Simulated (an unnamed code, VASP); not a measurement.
# MoS2 (armchair MoS2 ribbon N=9 bare edges) in two plane-wave programs, part 3 of 3

Aim: how closely do two programs agree when they are given the same cell, functional and k mesh? Of the first pair: The structure shown is the start of the unnamed-code relaxation below; VASP solves that cell, so the two are compared at the walk's first step.

VASP 6.6.1 and the unnamed code.

So far. Step 4 (Comparison): The forces differ by 7.0 meV/Å r.m.s., which is 2.1 % of the r.m.s. force of 0.336 eV/Å (both taken over all components). Moments aren't recorded for both runs of this pair, so they may hold unlike magnetic states. Step 5 (unnamed code: relaxation, PBE): This is the run of step 2 again, met here at its other cell.

## Step 6: VASP: single point, PBE, relaxed atoms in a fixed cell, pair 2

Level of this step: PBE, zero-moment start; plane waves and PAW (Mo_sv, S) (VASP).

The same cell, functional, mesh and smearing now go to VASP, with its own data sets.

Contents of INCAR:

```
SYSTEM = MoS2
PREC = Accurate
ENCUT = 500
EDIFF = 1E-06
NELM = 200
ISMEAR = -1
SIGMA = 0.05
LREAL = .FALSE.
ALGO = Normal
GGA = PE
NBANDS = 136
ISPIN = 2
MAGMOM = 0 0 0 0 0 -0 0 0 -0 -0 -0 0 0 -0 -0 0 0 -0 -0 -0 -0 -0 -0 -0 -0 -0 -0
LASPH = .TRUE.
LMAXMIX = 4
LORBIT = 11
LWAVE = .FALSE.
LCHARG = .FALSE.
ISIF = 2
GGA_COMPAT = .FALSE.
KPAR = 4
```

Contents of POSCAR:

```
MoS2
1.0
   19.7200000000      0.0000000000      0.0000000000
    0.0000000000     10.1200000000      0.0000000000
    0.0000000000      0.0000000000      5.2577765786
Mo S
9 18
Direct
    0.1809162331      0.5000000000      0.0093651647
    0.3364791921      0.5000000000      0.9933566751
    0.5000000000      0.5000000000      0.9986697187
    0.6635208079      0.5000000000      0.9933566751
    0.8190837669      0.5000000000      0.0093651647
    0.2507821136      0.5000000000      0.5046852658
    0.4183426787      0.5000000000      0.4974428747
    0.5816573213      0.5000000000      0.4974428747
    0.7492178864      0.5000000000      0.5046852658
    0.1671666582      0.6530464504      0.3279740909
    0.1671666582      0.3469535496      0.3279740909
    0.3348501192      0.6534877168      0.3361706620
    0.3348501192      0.3465122832      0.3361706620
    0.5000000000      0.6566346723      0.3352847658
    0.5000000000      0.3433653277      0.3352847658
    0.6651498808      0.6534877168      0.3361706620
    0.6651498808      0.3465122832      0.3361706620
    0.8328333418      0.6530464504      0.3279740909
    0.8328333418      0.3469535496      0.3279740909
    0.2556489695      0.6590708778      0.8312170428
    0.2556489695      0.3409291222      0.8312170428
    0.4183858398      0.6560952353      0.8349033996
    0.4183858398      0.3439047647      0.8349033996
    0.5816141602      0.6560952353      0.8349033996
    0.5816141602      0.3439047647      0.8349033996
    0.7443510305      0.6590708778      0.8312170428
    0.7443510305      0.3409291222      0.8312170428
```

Contents of KPOINTS:

```
Automatic mesh
0
Gamma
1 1 12
0 0 0
```

The projector-augmented-wave data sets are Mo_sv and S (PBE family, release 64).

Launch:

```
$ mpirun -np 4 vasp_std
```

Log:

```text
[banner, memory and clock lines left out]
running    4 mpi-ranks, on    1 nodes
[...]
[... a notice as in an earlier step ...]

 LDA part: xc-table for (Slater+PW92), standard interpolation
 POSCAR, INCAR and KPOINTS ok, starting setup
[...]
entering main loop
       N       E                     dE             d eps       ncg     rms          rms(c)
DAV:   1     0.195432033422E+04    0.19543E+04   -0.12149E+05  4864   0.143E+03
DAV:   2    -0.309980001638E+02   -0.19853E+04   -0.19390E+04  4816   0.333E+02
DAV:   3    -0.196315794706E+03   -0.16532E+03   -0.16273E+03  4368   0.860E+01
DAV:   4    -0.204215720887E+03   -0.78999E+01   -0.78435E+01  5056   0.170E+01
[...]
DAV:  26    -0.188389149334E+03   -0.63506E-05   -0.64502E-07  2728   0.165E-03    0.881E-04
DAV:  27    -0.188389151808E+03   -0.24736E-05   -0.28255E-07  2696   0.795E-04    0.117E-03
DAV:  28    -0.188389152291E+03   -0.48372E-06   -0.82881E-08  2256   0.503E-04
   1 F= -.18838915E+03 E0= -.18838661E+03  d E =-.507656E-02  mag=    -0.0000
```

OUTCAR, selected parts (step 6):

```text
  Total       -0.2750589     -0.3016514     19.4223236      0.0000000      0.0000000      0.0000000
  in kB       -0.4199975     -0.4606026     29.6566585      0.0000000      0.0000000      0.0000000
  external PRESSURE =       9.5920195 kB  Pullay stress =       0.0000000 kB

 POSITION                                       TOTAL-FORCE (eV/Angst)
 -----------------------------------------------------------------------------------
      3.56767      5.06000      0.04924        -0.005038      0.000000      0.010060
      6.63537      5.06000      5.22285         0.001236      0.000000      0.003460
      9.86000      5.06000      5.25078         0.000000      0.000000      0.007114
     13.08463      5.06000      5.22285        -0.001236      0.000000      0.003460
     16.15233      5.06000      0.04924         0.005038      0.000000      0.010060
      4.94542      5.06000      2.65352         0.003751      0.000000      0.003512
      8.24972      5.06000      2.61544         0.001487      0.000000      0.000559
     11.47028      5.06000      2.61544        -0.001487      0.000000      0.000559
     14.77458      5.06000      2.65352        -0.003751      0.000000      0.003512
      3.29653      6.60883      1.72441         0.001520     -0.011412     -0.007400
      3.29653      3.51117      1.72441         0.001520      0.011412     -0.007400
      6.60324      6.61330      1.76751         0.001231     -0.008663     -0.003929
      6.60324      3.50670      1.76751         0.001231      0.008663     -0.003929
      9.86000      6.64514      1.76285         0.000000     -0.012584     -0.000941
[...]
-----------------------------------------------------------------------------------
    total drift:                                0.000000      0.000000     -0.000033

  FREE ENERGIE OF THE ION-ELECTRON SYSTEM (eV)
  ---------------------------------------------------
  free  energy   TOTEN  =      -188.3891522915 eV

  energy  without entropy=     -188.3840757321  energy(sigma->0) =     -188.38661401

 magnetization (x)
# of ion       s       p       d       tot
------------------------------------------
    1       -0.000  -0.000  -0.000  -0.000
    2        0.000   0.000   0.000   0.000
    3        0.000   0.000   0.000   0.000
    4        0.000   0.000   0.000   0.000
    5       -0.000  -0.000  -0.000  -0.000
    6        0.000  -0.000   0.000   0.000
    7        0.000  -0.000  -0.000  -0.000
    8        0.000  -0.000  -0.000  -0.000
    9        0.000  -0.000   0.000   0.000
   10       -0.000  -0.000   0.000  -0.000
   11       -0.000  -0.000   0.000  -0.000
   12       -0.000   0.000   0.000   0.000
   13       -0.000   0.000   0.000   0.000
[...]
--------------------------------------------------
tot         -0.000  -0.000   0.000  -0.000

[... 1 part as in an earlier step ...]

[... 2 further parts left out ...]
[key lines of the parts left out:]
E-fermi :   0.5893
```

## Step 7: Side by side

What differs besides the data sets and the points named for the pairs above, as far as they apply: the cutoff is 420 eV in the unnamed code and 500 eV in VASP. Total energies have different zeros and are not compared.

Both answers:

| quantity | unnamed code | VASP | difference |
| --- | --- | --- | --- |
| pressure (GPa) | 1.02 | 0.96 | +0.06 |

The largest component of a force difference here is 13 meV/Å.

## Step 8: Outcome

| Quantity | Value |
| --- | --- |
| r.m.s. force difference (single point, PBE, start cell, pair 1) | 2.1 % of the r.m.s. force |
| difference in pressure (single point, PBE, relaxed atoms in a fixed cell, pair 2) | 0.064 GPa |
| r.m.s. force difference (single point, PBE, relaxed atoms in a fixed cell, pair 2) | 6.2 meV/Å |

What this shows: The r.m.s. force difference is 2.1 % of the r.m.s. force (single point, PBE, start cell, pair 1), within the 3 % picked in this series as the mark of a large difference. How closely two codes agree says nothing of how well the functional describes the real material.

[Lines on the potential files, build, host, timing and source positions are cut from VASP's logs without a mark.]

[Logs are printed without paths, hosts, clocks, repeated set-up lines and the standing remarks that a program may print on its own settings, such as how far it seeks lower states.]

[Hosts, paths, dates, database ids (printed as entryN), source tags and the programs' standing remarks are cut or masked in the printed files.]

[VASP runs that did not converge can be left out without a line of their own.]
